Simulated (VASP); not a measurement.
These are PBEsol GGA, VASP's PBE PAW potentials (set 64) (plane waves; VASP) values and carry that method's errors.

A VASP calculation is set up with these files.

### INCAR
```
! general
SYSTEM =SmCl2
PREC   =Accurate
ENCUT  =300
LREAL  =.FALSE.
LASPH  =.TRUE.

! electronic loop
EDIFF  =1E-6
NELM   =100
ALGO   =Normal
LMAXMIX=6

! smearing
ISMEAR =-1
SIGMA  =0.136

! functional
GGA    =PS

! spin
ISPIN  =2

! ions
IBRION =2
NSW    =50
ISIF   =3
EDIFFG =-0.01

! output
LWAVE  =.FALSE.
LCHARG =.FALSE.
LORBIT =11
```

**KPOINTS**
```
K-points
0
Gamma
3 3 6
0 0 0
```

**POSCAR**
```
SmCl2
1
    7.0361900000     0.0000000000     0.0000000000
    0.0000000000     7.0361900000     0.0000000000
    0.0000000000     0.0000000000     3.5022500000
Sm Cl
2 4
Direct
  0.0000000000   0.0000000000   0.0000000000
  0.5000000000   0.5000000000   0.5000000000
  0.2791900000   0.2791900000   0.0000000000
  0.7208100000   0.7208100000   0.0000000000
  0.2208100000   0.7791900000   0.5000000000
  0.7791900000   0.2208100000   0.5000000000
```

POTCAR, in this order: Sm Cl (PBE.64 set). Program: vasp_std. The INCAR's line for the spin-polarised start is left out here.

Output

File OUTCAR:
```
 ion  position               nearest neighbor table
   1  0.000  0.000  0.000-   3 2.78   4 2.78   5 2.81   6 2.81   5 2.81   6 2.81
   2  0.500  0.500  0.500-   5 2.78   6 2.78   3 2.81   4 2.81   3 2.81   4 2.81
   3  0.279  0.279  0.000-   1 2.78   2 2.81   2 2.81
   4  0.721  0.721  0.000-   1 2.78   2 2.81   2 2.81
   5  0.221  0.779  0.500-   2 2.78   1 2.81   1 2.81
   6  0.779  0.221  0.500-   2 2.78   1 2.81   1 2.81
  LATTYP: Found a simple tetragonal cell.
 ALAT       =     7.0361900000
 C/A-ratio  =     0.4977480710
 Subroutine PRICEL returns:
 Original cell was already a primitive cell.
 Subroutine GETGRP returns: Found 16 space group operations
The static configuration has the point symmetry D_2h.
 The point group associated with its full space group is D_4h.
The dynamic configuration has the point symmetry D_2h.
The overall configuration has the point symmetry D_2h.
 Subroutine INISYM returns: Found 16 space group operations
 Subroutine IBZKPT returns following result:
 Found     12 irreducible k-points:

 Following reciprocal coordinates:
            Coordinates               Weight
  0.000000  0.000000  0.000000      1.000000
  0.333333  0.000000  0.000000      4.000000
...
```

File OSZICAR:
```
...
DAV:  14    -0.408189700727E+02   -0.11237E-04   -0.27109E-05  3481   0.267E-02    0.649E-02
DAV:  15    -0.408189703192E+02   -0.24652E-06   -0.62366E-06  2224   0.169E-02
   5 F= -.40818970E+02 E0= -.40419248E+02  d E =-.459990E-01  mag=    11.9980
       N       E                     dE             d eps       ncg     rms          rms(c)
DAV:   1    -0.409776966329E+02   -0.15873E+00   -0.41711E+00  3014   0.199E+01    0.767E+00
DAV:   2    -0.409390223713E+02    0.38674E-01   -0.28145E+00  3162   0.158E+01    0.933E+00
DAV:   3    -0.408566217792E+02    0.82401E-01   -0.48014E-01  3088   0.716E+00    0.288E+00
DAV:   4    -0.408282550693E+02    0.28367E-01   -0.18956E-01  3352   0.318E+00    0.194E+00
DAV:   5    -0.408308548060E+02   -0.25997E-02   -0.32231E-02  3355   0.143E+00    0.131E+00
DAV:   6    -0.408282797821E+02    0.25750E-02   -0.75761E-03  3498   0.805E-01    0.106E+00
DAV:   7    -0.408281780125E+02    0.10177E-03   -0.19707E-03  3624   0.333E-01    0.650E-01
DAV:   8    -0.408280724043E+02    0.10561E-03   -0.91518E-04  3554   0.226E-01    0.439E-01
DAV:   9    -0.408282153359E+02   -0.14293E-03   -0.11392E-03  3534   0.351E-01    0.242E-01
DAV:  10    -0.408282222408E+02   -0.69049E-05   -0.29373E-04  3625   0.186E-01    0.157E-01
DAV:  11    -0.408282386462E+02   -0.16405E-04   -0.14796E-04  3868   0.105E-01    0.121E-01
DAV:  12    -0.408282386600E+02   -0.13802E-07   -0.44334E-05  3176   0.596E-02    0.921E-02
DAV:  13    -0.408282439553E+02   -0.52953E-05   -0.34153E-05  3333   0.464E-02    0.395E-02
DAV:  14    -0.408282440130E+02   -0.57694E-07   -0.19615E-05  2812   0.454E-02    0.417E-02
DAV:  15    -0.408282452134E+02   -0.12004E-05   -0.30536E-06  2055   0.157E-02    0.259E-02
DAV:  16    -0.408282454390E+02   -0.22557E-06   -0.69706E-07  1595   0.971E-03
   6 F= -.40828245E+02 E0= -.40431106E+02  d E =-.552741E-01  mag=    11.9979
       N       E                     dE             d eps       ncg     rms          rms(c)
DAV:   1    -0.413655186906E+02   -0.53727E+00   -0.14218E+01  2900   0.256E+01    0.167E+01
DAV:   2    -0.408169057004E+02    0.54861E+00   -0.53908E+00  3170   0.208E+01    0.159E+01
DAV:   3    -0.408672435421E+02   -0.50338E-01   -0.56820E-01  3105   0.630E+00    0.278E+00
DAV:   4    -0.408511667420E+02    0.16077E-01   -0.91312E-02  3371   0.153E+00    0.335E+00
DAV:   5    -0.408525871272E+02   -0.14204E-02   -0.12390E-02  3602   0.898E-01    0.249E+00
DAV:   6    -0.408493354825E+02    0.32516E-02   -0.62225E-03  3585   0.758E-01    0.130E+00
DAV:   7    -0.408530378064E+02   -0.37023E-02   -0.92713E-03  3430   0.871E-01    0.565E-01
DAV:   8    -0.408509154325E+02    0.21224E-02   -0.42751E-03  3493   0.638E-01    0.396E-01
DAV:   9    -0.408515004624E+02   -0.58503E-03   -0.14813E-03  3787   0.273E-01    0.232E-01
DAV:  10    -0.408516302924E+02   -0.12983E-03   -0.60502E-04  3676   0.151E-01    0.187E-01
DAV:  11    -0.408516326693E+02   -0.23768E-05   -0.65759E-05  3615   0.556E-02    0.105E-01
DAV:  12    -0.408516369298E+02   -0.42605E-05   -0.20144E-05  3096   0.273E-02    0.748E-02
DAV:  13    -0.408516408851E+02   -0.39554E-05   -0.66896E-06  2287   0.249E-02    0.397E-02
DAV:  14    -0.408516381942E+02    0.26910E-05   -0.74814E-06  2114   0.334E-02    0.184E-02
DAV:  15    -0.408516385545E+02   -0.36033E-06   -0.18760E-06  1841   0.108E-02
   7 F= -.40851639E+02 E0= -.40454180E+02  d E =-.233931E-01  mag=    11.9980
       N       E                     dE             d eps       ncg     rms          rms(c)
DAV:   1    -0.408517117643E+02   -0.73570E-04   -0.14554E-03  2992   0.262E-01    0.141E-01
DAV:   2    -0.408516880823E+02    0.23682E-04   -0.12498E-03  3219   0.311E-01    0.204E-01
DAV:   3    -0.408516444270E+02    0.43655E-04   -0.25326E-04  2939   0.146E-01    0.326E-02
DAV:   4    -0.408516400411E+02    0.43859E-05   -0.47197E-05  3249   0.506E-02    0.209E-02
DAV:   5    -0.408516397568E+02    0.28426E-06   -0.63984E-06  2383   0.186E-02
   8 F= -.40851640E+02 E0= -.40454185E+02  d E =-.233943E-01  mag=    11.9980
       N       E                     dE             d eps       ncg     rms          rms(c)
DAV:   1    -0.408519079254E+02   -0.26788E-03   -0.56551E-03  2972   0.514E-01    0.270E-01
DAV:   2    -0.408518188174E+02    0.89108E-04   -0.47928E-03  3200   0.607E-01    0.401E-01
DAV:   3    -0.408516485693E+02    0.17025E-03   -0.94057E-04  2842   0.280E-01    0.668E-02
DAV:   4    -0.408516297993E+02    0.18770E-04   -0.18546E-04  3217   0.994E-02    0.373E-02
DAV:   5    -0.408516290480E+02    0.75123E-06   -0.27993E-05  3248   0.353E-02    0.340E-02
DAV:   6    -0.408516287888E+02    0.25924E-06   -0.18657E-06  2026   0.930E-03
   9 F= -.40851629E+02 E0= -.40454172E+02  d E =-.233833E-01  mag=    11.9980
       N       E                     dE             d eps       ncg     rms          rms(c)
DAV:   1    -0.408541498968E+02   -0.25208E-02   -0.74312E-02  2960   0.209E+00    0.835E-01
DAV:   2    -0.408529310026E+02    0.12189E-02   -0.43360E-02  3194   0.181E+00    0.116E+00
DAV:   3    -0.408518777159E+02    0.10533E-02   -0.88170E-03  2999   0.825E-01    0.258E-01
DAV:   4    -0.408516961257E+02    0.18159E-03   -0.15242E-03  3354   0.279E-01    0.155E-01
DAV:   5    -0.408517010816E+02   -0.49560E-05   -0.35044E-04  3315   0.154E-01    0.994E-02
DAV:   6    -0.408516810276E+02    0.20054E-04   -0.67580E-05  3513   0.717E-02    0.689E-02
DAV:   7    -0.408516801273E+02    0.90034E-06   -0.24314E-05  3559   0.387E-02    0.499E-02
DAV:   8    -0.408516813326E+02   -0.12053E-05   -0.11409E-05  3131   0.230E-02    0.422E-02
DAV:   9    -0.408516841888E+02   -0.28562E-05   -0.78600E-06  2397   0.287E-02    0.243E-02
DAV:  10    -0.408516845594E+02   -0.37066E-06   -0.46273E-06  2581   0.217E-02
  10 F= -.40851685E+02 E0= -.40454593E+02  d E =-.557706E-04  mag=    11.9980
       N       E                     dE             d eps       ncg     rms          rms(c)
DAV:   1    -0.408520324562E+02   -0.34827E-03   -0.96468E-03  2944   0.756E-01    0.305E-01
DAV:   2    -0.408518418966E+02    0.19056E-03   -0.52082E-03  3211   0.642E-01    0.413E-01
DAV:   3    -0.408517226564E+02    0.11924E-03   -0.10332E-03  2959   0.297E-01    0.897E-02
DAV:   4    -0.408517049998E+02    0.17657E-04   -0.17097E-04  3363   0.910E-02    0.574E-02
DAV:   5    -0.408517042352E+02    0.76460E-06   -0.40554E-05  3279   0.535E-02    0.339E-02
DAV:   6    -0.408517012884E+02    0.29467E-05   -0.75428E-06  2324   0.267E-02    0.235E-02
DAV:   7    -0.408517009565E+02    0.33193E-06   -0.38697E-06  2358   0.181E-02
  11 F= -.40851701E+02 E0= -.40454455E+02  d E =-.721677E-04  mag=    11.9980
       N       E                     dE             d eps       ncg     rms          rms(c)
DAV:   1    -0.408517119307E+02   -0.10642E-04   -0.45878E-04  2972   0.169E-01    0.586E-02
DAV:   2    -0.408517045194E+02    0.74113E-05   -0.20931E-04  3212   0.128E-01    0.827E-02
DAV:   3    -0.408516998680E+02    0.46514E-05   -0.41294E-05  2975   0.598E-02    0.217E-02
DAV:   4    -0.408516989806E+02    0.88746E-06   -0.56878E-06  2348   0.181E-02
  12 F= -.40851699E+02 E0= -.40454438E+02  d E =-.701918E-04  mag=    11.9980
       N       E                     dE             d eps       ncg     rms          rms(c)
DAV:   1    -0.408520036905E+02   -0.30382E-03   -0.36092E-02  2616   0.230E+00    0.440E-01
DAV:   2    -0.408515376195E+02    0.46607E-03   -0.84645E-03  3235   0.887E-01    0.452E-01
DAV:   3    -0.408517722953E+02   -0.23468E-03   -0.13655E-03  3005   0.331E-01    0.185E-01
DAV:   4    -0.408517498999E+02    0.22395E-04   -0.28997E-04  3500   0.112E-01    0.108E-01
DAV:   5    -0.408517297779E+02    0.20122E-04   -0.63616E-05  3421   0.741E-02    0.687E-02
DAV:   6    -0.408517265835E+02    0.31944E-05   -0.19023E-05  3211   0.533E-02    0.457E-02
DAV:   7    -0.408517248198E+02    0.17637E-05   -0.30252E-05  3247   0.747E-02    0.423E-02
DAV:   8    -0.408517254843E+02   -0.66450E-06   -0.90869E-06  2707   0.222E-02
  13 F= -.40851725E+02 E0= -.40454561E+02  d E =-.265037E-04  mag=    11.9980
```

**OUTCAR**
```
------------------------ aborting loop because EDIFF is reached ----------------------------------------
  FORCE on cell =-STRESS in cart. coord.  units (eV):
  Direction    XX          YY          ZZ          XY          YZ          ZX
  --------------------------------------------------------------------------------------
  Total       -0.0230903     -0.0230903     -0.0346443      0.0000000      0.0000000      0.0000000
  in kB       -0.2094643     -0.2094643     -0.3142773      0.0000000      0.0000000      0.0000000
  external PRESSURE =      -0.2444019 kB  Pullay stress =       0.0000000 kB
  volume of cell :      176.62
      direct lattice vectors                 reciprocal lattice vectors
     6.798321473 -0.000000000  0.000000000     0.147095133  0.000000000  0.000000000
    -0.000000000  6.798321473  0.000000000     0.000000000  0.147095133  0.000000000
     0.000000000  0.000000000  3.821433881     0.000000000  0.000000000  0.261681879
 POSITION                                       TOTAL-FORCE (eV/Angst)
 -----------------------------------------------------------------------------------
      6.79832      6.79832      3.82143        -0.000000      0.000000      0.000000
      3.39916      3.39916      1.91072        -0.000000      0.000000      0.000000
      1.97476      1.97476      0.00000        -0.003615     -0.003615     -0.000000
      4.82356      4.82356      0.00000         0.003615      0.003615      0.000000
      1.42440      5.37393      1.91072         0.003615     -0.003615     -0.000000
      5.37393      1.42440      1.91072        -0.003615      0.003615      0.000000
 -----------------------------------------------------------------------------------
    total drift:                               -0.000000      0.000000     -0.000000
  FREE ENERGIE OF THE ION-ELECTRON SYSTEM (eV)
  ---------------------------------------------------
  free  energy   TOTEN  =       -40.8517254843 eV

  energy  without entropy=      -40.0573959973  energy(sigma->0) =      -40.45456074

 total charge

# of ion       s       p       d       f       tot
--------------------------------------------------
    1        2.019   5.669   0.326   5.671  13.684
    2        2.019   5.669   0.326   5.671  13.684
    3        1.582   3.563   0.000   0.000   5.145
    4        1.582   3.563   0.000   0.000   5.145
    5        1.582   3.563   0.000   0.000   5.145
    6        1.582   3.563   0.000   0.000   5.145
--------------------------------------------------
tot         10.366  25.588   0.651  11.342  47.946

 magnetization (x)

# of ion       s       p       d       f       tot
--------------------------------------------------
    1       -0.015  -0.077   0.092   5.621   5.620
    2       -0.015  -0.077   0.092   5.621   5.620
    3       -0.002  -0.027   0.000   0.000  -0.029
    4       -0.002  -0.027   0.000   0.000  -0.029
    5       -0.002  -0.027   0.000   0.000  -0.029
    6       -0.002  -0.027   0.000   0.000  -0.029
--------------------------------------------------
tot         -0.039  -0.263   0.183  11.242  11.123

 reached required accuracy - stopping structural energy minimisation
```
(Selected blocks of OUTCAR.)

### CONTCAR
```
SmCl2
   1.00000000000000
     6.7983214734589721   -0.0000000000000000    0.0000000000000000
    -0.0000000000000000    6.7983214734589721    0.0000000000000000
     0.0000000000000000    0.0000000000000000    3.8214338810435806
  Sm              Cl
     2     4
Direct
     1.0000000000000000    1.0000000000000000    1.0000000000000000
     0.5000000000000000    0.5000000000000000    0.5000000000000000
     0.2904782775776598    0.2904782775776598    0.0000000000000000
     0.7095217224223402    0.7095217224223402    0.0000000000000000
     0.2095217224223402    0.7904782775776598    0.5000000000000000
     0.7904782775776598    0.2095217224223402    0.5000000000000000
```

File OUTCAR:
```
 val. band max:        3.6694065332   @ k =   0.0000   0.0000   0.0000

 cond. band min:       3.8770132082   @ k =   0.3333   0.0000   0.0000


 Fermi energy:         3.6704895515

 spin component 1

 k-point     1 :       0.0000    0.0000    0.0000
  band No.  band energies     occupation
      1     -36.8868      1.00000
      2     -36.8841      1.00000
      3     -17.0623      1.00000
      4     -17.0623      1.00000
      5     -16.7303      1.00000
      6     -16.7303      1.00000
      7     -16.5554      1.00000
      8     -16.5414      1.00000
      9     -13.8271      1.00000
     10     -13.5675      1.00000
     11     -12.9627      1.00000
     12     -12.9627      1.00000
     13      -3.5881      1.00000
     14      -2.9752      1.00000
     15      -2.7290      1.00000
     16      -2.0386      1.00000
     17      -2.0386      1.00000
     18      -1.8566      1.00000
     19      -1.8566      1.00000
     20      -1.4071      1.00000
     21      -1.2963      1.00000
     22      -1.2963      1.00000
     23      -1.1147      1.00000
     24      -0.8383      1.00000
     25       3.3167      0.93097
     26       3.3167      0.93097
     27       3.3854      0.89052
     28       3.3854      0.89052
     29       3.3861      0.89004
     30       3.3997      0.87989
     31       3.4184      0.86454
     32       3.4215      0.86182
     33       3.4215      0.86182
     34       3.4228      0.86071
     35       3.4640      0.82032
     36       3.6043      0.61940
     37       3.6350      0.56480
     38       3.6382      0.55899
     39       3.6382      0.55899
     40       3.6694      0.50199
     41       5.0196      0.00005

 k-point     2 :       0.3333    0.0000    0.0000
  band No.  band energies     occupation
      1     -36.8861      1.00000
      2     -36.8848      1.00000
      3     -17.0025      1.00000
      4     -16.9996      1.00000
      5     -16.8118      1.00000
...
```

At this cut-off the stress carries a Pulay error, which pulls relaxed volumes low. The run has a spin-polarised start. Other spin orders were not tried in this run. Samarium's 4f electrons are treated as valence without a Hubbard U or spin–orbit coupling, which a semilocal functional describes poorly. The 4f bands lie at the Fermi level with fractional occupations, so this run gives a metal, and the printed band maximum and minimum don't mark a gap.

The structure is a hypothetical rutile-type cell from a computed database; real SmCl2 crystallises in the orthorhombic PbCl2 type, which wasn't run here. This run relaxes it. Symmetry was kept, so distortions that lower it aren't found. The k-mesh is coarse (spacing up to 0.31 per Å, 2π included), so the numbers may not be converged in it. The run is one of a series of settings (EDIFFG = -0.01, IBRION = 2, ISIF = 3, NSW = 50 against the base run), some of them coarse on purpose.
